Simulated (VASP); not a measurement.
AlN (zinc blende) is relaxed at rising pressure, each step from the one before. Symmetry mostly holds the structure type, and other phases were not tried. The mesh follows the cell, and a change of mesh leaves a small step in the series.

Here is the system:

AlN has the cubic space group F-43m (No. 216), the zinc blende structure, Pearson symbol cF8. Conventional cell: a = b = c = 4.378 Å, α = β = γ = 90.00°. Al on 4a sees 4 N at 1.896 Å (tetrahedral). N on 4d sees 4 Al at 1.896 Å (tetrahedral). (Neighbours: up to the widest gap in distance over summed covalent radii, below 1.35, at either atom; cation-cation and far metal-metal contacts left out.)
(The calculation used a cell of 2 atoms; values per cell refer to that cell.)

Computed with PBEsol GGA, VASP's PBE PAW potentials (set 64) (plane waves; VASP). Numerical set-up: 620 eV cut-off, 10×10×10 Γ-centred mesh, Gaussian smearing of 0.050 eV, potentials Al N.

Energy and stress use the plane-wave basis of the starting cell.

```json
[
 {"P (GPa)": "0", "V (Å³/atom)": "10.49", "H − H(0) (eV/atom)": "0.000", "space group": "F-43m", "k-mesh": "10×10×10"},
 {"P (GPa)": "5", "V (Å³/atom)": "10.23", "H − H(0) (eV/atom)": "0.323", "space group": "F-43m", "k-mesh": "10×10×10"},
 {"P (GPa)": "10", "V (Å³/atom)": "10.01", "H − H(0) (eV/atom)": "0.640", "space group": "F-43m", "k-mesh": "11×11×11"},
 {"P (GPa)": "20", "V (Å³/atom)": "9.64", "H − H(0) (eV/atom)": "1.253", "space group": "F-43m", "k-mesh": "11×11×11"},
 {"P (GPa)": "30", "V (Å³/atom)": "9.32", "H − H(0) (eV/atom)": "1.844", "space group": "F-43m", "k-mesh": "11×11×11"},
 {"P (GPa)": "45", "V (Å³/atom)": "8.91", "H − H(0) (eV/atom)": "2.698", "space group": "F-43m", "k-mesh": "11×11×11"}
]
```

Pressures at which the relaxation failed are left out.

The compound is AlN in the zinc blende structure, a metastable form; wurtzite is the usual one.
